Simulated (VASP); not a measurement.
# LaS (P6_3mc) in VASP: relaxation of cell and atoms with PBEsol

Aim: the relaxation of cell and atoms of LaS with PBEsol.

All numbers are computed with VASP 6.6.1; they aren't measurements. Logs are shortened: lines on timing, memory, paths and dates and some standing lists are left out, and cuts for length are marked.

**1. The cell of the first run**

Symmetry: P6_3mc, No. 186, hexagonal system. Conventional cell: a = 4.420 Å, b = 4.420 Å, c = 7.218 Å, α = 90.00°, β = 90.00°, γ = 120.00°. La (site symmetry 3m) has 4 S at 2.71 Å within 3.6 Å. Within 3.6 Å of S (site symmetry 3m) lie 4 La at 2.71 Å.

**2. Relaxation of cell and atoms, PBEsol**

Input file INCAR:

```
ALGO = Normal ; EDIFF = 1E-6
EDIFFG = -0.03 ; ENCUT = 600
GGA = PS ; IBRION = 2
ISIF = 3 ; ISMEAR = -1
LASPH = T ; LCHARG = F
LREAL = F ; LWAVE = F
NELM = 60 ; NSW = 80
PREC = Accurate ; SIGMA = 0.1
```

Input file KPOINTS:

```
k-points
0
Gamma
  7 7 4
```

Input file POSCAR:

```
LaS
1.0
    4.4200000000      0.0000000000      0.0000000000
   -2.2100000000      3.8278322847      0.0000000000
    0.0000000000      0.0000000000      7.2178600000
La S
2 2
Direct
    0.3333333333      0.6666666667      0.0000000000
    0.6666666667      0.3333333333      0.5000000000
    0.3333333333      0.6666666667      0.3750000000
    0.6666666667      0.3333333333      0.8750000000
```

Potentials or basis: VASP PAW PBE potentials, release 64 (La, S).

Run with:

```bash
cat potpaw_PBE.64/La/POTCAR potpaw_PBE.64/S/POTCAR > POTCAR
mpirun -np 1 vasp_std > vasp.out
```

OUTCAR:

```text
EDIFF = 1E-6
   EDIFFG = -0.03
   ENCUT = 600
   GGA = PS
   IBRION = 2
   ISIF = 3
   ISMEAR = -1
   LASPH = T
   LREAL = F
   NELM = 60
   NSW = 80
   PREC = Accurate

 ion  position               nearest neighbor table
   1  0.333  0.667  0.000-   4 2.71   4 2.71   4 2.71   3 2.71
   2  0.667  0.333  0.500-   3 2.71   3 2.71   3 2.71   4 2.71
   3  0.333  0.667  0.375-   2 2.71   2 2.71   2 2.71   1 2.71
   4  0.667  0.333  0.875-   1 2.71   1 2.71   1 2.71   2 2.71

  LATTYP: Found a hexagonal cell.
 ALAT       =     4.4200000000
 C/A-ratio  =     1.6330000000

  Lattice vectors:

 A1 = (   4.4200000000,   0.0000000000,   0.0000000000)
 A2 = (  -2.2100000000,   3.8278322847,   0.0000000000)
 A3 = (   0.0000000000,   0.0000000000,   7.2178600000)

Analysis of symmetry for initial positions (statically):
=====================================================================
 Subroutine PRICEL returns:
 Original cell was already a primitive cell.

 Routine SETGRP: Setting up the symmetry group for a
 hexagonal supercell.

 Subroutine GETGRP returns: Found 12 space group operations
 (whereof  6 operations were pure point group operations)
 out of a pool of 24 trial point group operations.

The static configuration has the point symmetry C_3v.
 The point group associated with its full space group is C_6v.

Analysis of symmetry for dynamics (positions and initial velocities):
=====================================================================
 Subroutine PRICEL returns:
 Original cell was already a primitive cell.

 Routine SETGRP: Setting up the symmetry group for a
 hexagonal supercell.

 Subroutine GETGRP returns: Found 12 space group operations
 (whereof  6 operations were pure point group operations)
 out of a pool of 24 trial point group operations.

The dynamic configuration has the point symmetry C_3v.
 The point group associated with its full space group is C_6v.

 Subroutine INISYM returns: Found 12 space group operations
 (whereof  6 operations are pure point group operations),
 and found     1 'primitive' translations

----------------------------------------------------------------------------------------

                                     Primitive cell

  volume of cell :     122.1191

  direct lattice vectors                    reciprocal lattice vectors
     4.420000000  0.000000000  0.000000000     0.226244344  0.130622233  0.000000000
    -2.210000000  3.827832285  0.000000000     0.000000000  0.261244466  0.000000000
     0.000000000  0.000000000  7.217860000     0.000000000  0.000000000  0.138545220

  length of vectors
     4.420000000  4.420000000  7.217860000     0.261244466  0.261244466  0.138545220

  position of ions in fractional coordinates (direct lattice)
     0.333333333  0.666666667  0.000000000
     0.666666667  0.333333333  0.500000000
     0.333333333  0.666666667  0.375000000
     0.666666667  0.333333333  0.875000000

  ion indices of the primitive-cell ions
   primitive index   ion index
                 1           1
                 2           2
                 3           3
                 4           4

----------------------------------------------------------------------------------------

 KPOINTS: k-points

Automatic generation of k-mesh.
 Grid dimensions read from file:
 generate k-points for:    7    7    4

 Generating k-lattice:

  Cartesian coordinates                     Fractional coordinates (reciprocal lattice)
     0.032320621  0.018660319  0.000000000     0.142857143  0.000000000  0.000000000
     0.000000000  0.037320638  0.000000000     0.000000000  0.142857143  0.000000000
     0.000000000  0.000000000  0.034636305     0.000000000  0.000000000  0.250000000

  Length of vectors
     0.037320638  0.037320638  0.034636305

  Shift w.r.t. Gamma in fractional coordinates (k-lattice)
     0.000000000  0.000000000  0.000000000

 Subroutine IBZKPT returns following result:
 ===========================================

 Found     24 irreducible k-points:

 Following reciprocal coordinates:
            Coordinates               Weight
  0.000000  0.000000  0.000000      1.000000
  0.142857  0.000000  0.000000      6.000000
  0.285714  0.000000  0.000000      6.000000
  0.428571  0.000000  0.000000      6.000000
  0.142857  0.142857  0.000000      6.000000
  0.285714  0.142857  0.000000     12.000000
[... 16 lines left out ...]
  0.428571  0.142857  0.500000      6.000000
  0.285714  0.285714  0.500000      6.000000
   k-points           NKPTS =     24   k-points in BZ     NKDIM =     24   number of bands    NBANDS=     21
   number of dos      NEDOS =    301   number of ions     NIONS =      4
   total plane-waves  NPLWV =  77760
   dimension x,y,z NGX =    36 NGY =   36 NGZ =   60
   dimension x,y,z NGXF=    72 NGYF=   72 NGZF=  120
   ions per type =               2   2
   NGX,Y,Z   is equivalent  to a cutoff of  13.54, 13.54, 13.82 a.u.
   NGXF,Y,Z  is equivalent  to a cutoff of  27.08, 27.08, 27.64 a.u.
 SYSTEM =  unknown system
   PREC   = accura    normal or accurate (medium, high low for compatibility)
   ISTART =      0    job   : 0-new  1-cont  2-samecut
   ICHARG =      2    charge: 1-file 2-atom 10-const
   ISPIN  =      1    spin polarized calculation?
   LNONCOLLINEAR =      F non collinear calculations
   LSORBIT =      F    spin-orbit coupling
   LASPH  =      T    aspherical Exc in radial PAW
   ENCUT  =  600.0 eV  44.10 Ry    6.64 a.u.   8.83  8.83 14.42*2*pi/ulx,y,z
   NELM   =     60;   NELMIN=  2; NELMDL= -5     # of ELM steps
   EDIFF  = 0.1E-05   stopping-criterion for ELM
   LREAL  =      F    real-space projection
   EDIFFG = -.3E-01   stopping-criterion for IOM
   NSW    =     80    number of steps for IOM
   IBRION =      2    ionic relax: 0-MD 1-quasi-New 2-CG
   NFREE  =      1    steps in history (QN), initial steepest desc. (CG)
   ISIF   =      3    stress and relaxation
   ISYM   =      2    0-nonsym 1-usesym 2-fastsym
   POTIM  = 0.5000    time-step for ionic-motion
   TEBEG  =    0.0;   TEEND  =   0.0 temperature during run
   PSTRESS=    0.0 pullay stress
   NELECT =      34.0000    total number of electrons
   NUPDOWN=      -1.0000    fix difference up-down
   EMIN   =  10.00;   EMAX   =-10.00  energy-range for DOS
   EFERMI =   0.00;   METHOD = LEGACY
   ISMEAR =    -1;   SIGMA  =   0.10  broadening in eV -4-tet -1-fermi 0-gaus
   EFERMI_NEDOS =   21; number of points for ismear=-14 and -15
   IALGO  =     38    algorithm
   IMIX   =      4    mixing-type and parameters
     AMIX     =   0.40;   BMIX     =  1.00
     AMIX_MAG =   1.60;   BMIX_MAG =  1.00
  volume/ion in A,a.u.               =      30.53       206.03
  Fermi-wavevector in a.u.,A,eV,Ry     =   1.068989  2.020096 15.547889  1.142738
  Thomas-Fermi vector in A             =   2.204654
   LORBIT       =      0    0 simple, 1 ext, 2 COOP (PROOUT), +10 PAW based schemes
   GGA     = PS    functional components
   LHFCALC =     F    Hartree Fock is set to
   AEXX    =    0.0000 exact exchange contribution
   IVDW    =     0    specifies the selected vdW correction
   LEPSILON=     F    determine dielectric tensor
   LRPA    =     F    only Hartree local field effects (RPA)
 conjugate gradient relaxation of ions
 non-spin polarized calculation
  energy-cutoff  :      600.00
  volume of cell :      122.12
 maximum number of plane-waves:      4109
 NGX is ok and might be reduce to    36
   NGX = 17   NGY = 17   NGZ = 29

--------------------------------------- Ionic step        1  -------------------------------------------

 number of electron      33.9999997 magnetization

 Free energy of the ion-electron system (eV)
  ---------------------------------------------------
  ext. energy  EPLUGINS =         0.00000000
  ---------------------------------------------------
  free energy    TOTEN  =       -25.68043632 eV

  energy without entropy =      -25.53829599  energy(sigma->0) =      -25.60936615

------------------------ aborting loop because EDIFF is reached ----------------------------------------

  FORCE on cell =-STRESS in cart. coord.  units (eV):
  Direction    XX          YY          ZZ          XY          YZ          ZX
  --------------------------------------------------------------------------------------
  -------------------------------------------------------------------------------------
  Total        4.1489545      4.1489545      2.7841291      0.0000000      0.0000000      0.0000000
  in kB       54.4334213     54.4334213     36.5271958      0.0000000      0.0000000      0.0000000
  external PRESSURE =      48.4646795 kB  Pullay stress =       0.0000000 kB
[... 95 lines left out ...]
  FREE ENERGIE OF THE ION-ELECTRON SYSTEM (eV)
  ---------------------------------------------------
  free  energy   TOTEN  =       -25.8281379251 eV

  energy  without entropy=      -25.6691507585  energy(sigma->0) =      -25.74864434

[... ionic steps 4 to 38 ...]

--------------------------------------- Ionic step       39  -------------------------------------------

 number of electron      34.0000001 magnetization

------------------------ aborting loop because EDIFF is reached ----------------------------------------

  FORCE on cell =-STRESS in cart. coord.  units (eV):
  Direction    XX          YY          ZZ          XY          YZ          ZX
  --------------------------------------------------------------------------------------
  -------------------------------------------------------------------------------------
  Total       -0.0066172     -0.0066172     -0.3779353      0.0000000      0.0000000      0.0000000
  in kB       -0.0888184     -0.0888184     -5.0727442      0.0000000      0.0000000      0.0000000
  external PRESSURE =      -1.7501270 kB  Pullay stress =       0.0000000 kB
[... 61 lines left out ...]
  energy  without entropy=      -27.0823886542  energy(sigma->0) =      -27.13830558

--------------------------------------- Ionic step       41  -------------------------------------------

 number of electron      34.0000001 magnetization

 Free energy of the ion-electron system (eV)
  ---------------------------------------------------
  ext. energy  EPLUGINS =         0.00000000
  ---------------------------------------------------
  free energy    TOTEN  =       -27.19430883 eV

  energy without entropy =      -27.08253322  energy(sigma->0) =      -27.13842102

 E-fermi :   7.0123     XC(G=0):  -9.2493

 val. band max:        6.9852414493   @ k =   0.1429   0.1429   0.2500
 cond. band min:       7.0182526846   @ k =   0.4286   0.0000   0.0000
 fundamental gap:      0.0330112353
 Fermi energy:         7.0122925411

 k-point     1 :       0.0000    0.0000    0.0000
  band No.  band energies     occupation
      1     -26.0694      2.00000
      2     -25.9637      2.00000
      3     -10.2581      2.00000
      4      -9.9871      2.00000
      5      -9.9871      2.00000
      6      -9.7276      2.00000
[... 596 lines left out ...]
  FREE ENERGIE OF THE ION-ELECTRON SYSTEM (eV)
  ---------------------------------------------------
  free  energy   TOTEN  =       -27.1943088267 eV

  energy  without entropy=      -27.0825332221  energy(sigma->0) =      -27.13842102

 reached required accuracy - stopping structural energy minimisation
```

It took 62 min on 1 thread of AMD EPYC 7R43 (Zen 3), shared host; peak memory 0.35 GiB.

Results:

```yaml
Free_energy: -27.1943 eV
Relaxed_volume: 29.77 Å³/atom
Relaxed_cell: a = 4.880 Å, b = 4.880 Å, c = 5.773 Å, α = 90.00°, β = 90.00°, γ = 120.00°
Space_group_after_relaxing_to_0.1_Å: P6_3/mmc (No. 194)
Energy_gained_by_relaxing: 378.5 meV/atom
Ionic_steps: 41
Pressure_after_relaxing: 0.0 GPa
Band_gap_on_the_k_mesh: zero (bands 17 and 18 overlap by 1.60 eV)
```

Forces on the atoms (eV/Å):
```
La   0.000  0.000 -0.003
La   0.000  0.000 -0.003
S    0.000  0.000  0.003
S    0.000  0.000  0.003
```

Stress tensor (GPa, compression positive):
```
 0.06  0.00  0.00
 0.00  0.06  0.00
 0.00  0.00 -0.04
```

Step by step:
| step | energy change (eV) | largest force (eV/Å) | pressure (GPa) | volume (Å³) |
| --- | --- | --- | --- | --- |
| 1 | 0.0000 | 0.0665 | 4.85 | 122.12 |
| 3 | -0.1477 | 0.0552 | -0.05 | 132.27 |
| 5 | -0.1501 | 0.0888 | 0.05 | 131.99 |
| 7 | -0.1589 | 0.4603 | 0.27 | 131.19 |
| 9 | -0.1604 | 0.4757 | 0.26 | 131.18 |
| 11 | -0.1676 | 0.5416 | 0.21 | 131.12 |
| 13 | -0.2103 | 0.8607 | -0.03 | 130.72 |
| 15 | -0.4618 | 2.8423 | 1.08 | 126.38 |
| 17 | -0.4538 | 2.8867 | 1.26 | 126.20 |
| 19 | -0.4558 | 2.8904 | 1.30 | 126.18 |
| 21 | -0.4587 | 2.8911 | 1.38 | 126.16 |
| 23 | -0.4795 | 2.8472 | 1.29 | 126.19 |
| 25 | -0.5595 | 2.6793 | 0.92 | 126.32 |
| 27 | -0.8296 | 2.0478 | -0.38 | 126.84 |
| 29 | -1.2247 | 0.0673 | -2.86 | 128.92 |
| 31 | -1.2891 | 0.1481 | -2.61 | 127.50 |
| 33 | -1.4914 | 0.1915 | 1.28 | 116.77 |
| 35 | -1.5089 | 0.1857 | 0.11 | 118.96 |
| 37 | -1.5106 | 0.1505 | 0.13 | 118.91 |
| 39 | -1.5132 | 0.0358 | -0.18 | 119.37 |
| 41 | -1.5139 | 0.0027 | 0.03 | 119.08 |

Final structure:
```cif
data_structure
_symmetry_space_group_name_H-M 'P 1'
_symmetry_Int_Tables_number 1
_cell_length_a 4.8804
_cell_length_b 4.8804
_cell_length_c 5.7730
_cell_angle_alpha 90.000
_cell_angle_beta 90.000
_cell_angle_gamma 120.000
_cell_volume 119.08
loop_
_atom_site_label
_atom_site_type_symbol
_atom_site_fract_x
_atom_site_fract_y
_atom_site_fract_z
_atom_site_occupancy
La1 La 0.33333 0.66667 0.93754 1
La2 La 0.66667 0.33333 0.43754 1
S1 S 0.33333 0.66667 0.43746 1
S2 S 0.66667 0.33333 0.93746 1
```

Caveat: a cell axis changed by over 15 % at a fixed basis, so the end point is rough; the PAW data sets were made with another functional, which shifts forces and pressure a little; spin-orbit coupling is left out, which moves the levels of the heavy elements.

The gap in the log of VASP goes by the Fermi energy; the results here count the filled bands.